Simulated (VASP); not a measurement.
Consider the following.

```yaml
crystal:
  lattice:
    - [0.00000, 2.30978, 2.30978]
    - [2.30978, 0.00000, 2.30978]
    - [2.30978, 2.30978, 0.00000]
  atoms:
    - { symbol: Zr, position: [0.00000, 0.00000, 0.00000] }
    - { symbol: N, position: [0.50000, 0.50000, 0.50000] }
```

The numbers are results of MS2 meta-GGA, VASP's PBE PAW potentials (set 64) (plane waves; VASP 6.6.1), not measurements. Settings: 520 eV cut-off, 14×14×14 Γ-centred mesh, first-order Methfessel-Paxton smearing of 0.10 eV, potentials Zr_sv N.

Problem. The job: ZrN (rock salt), 2 atoms, MS2, static run, 520 eV, 14×14×14 Γ-centred mesh. Roughly how much core time does it take on a busy server core?

Solution. About 2 core-minutes (one run on a shared machine, a rough figure). It had 104 irreducible k-points, 12 bands, up to 675 plane waves and 29 electronic steps.

The compound is ZrN in the rock salt structure. This cell is one point of a volume scan, at 1.03 of the reference volume.
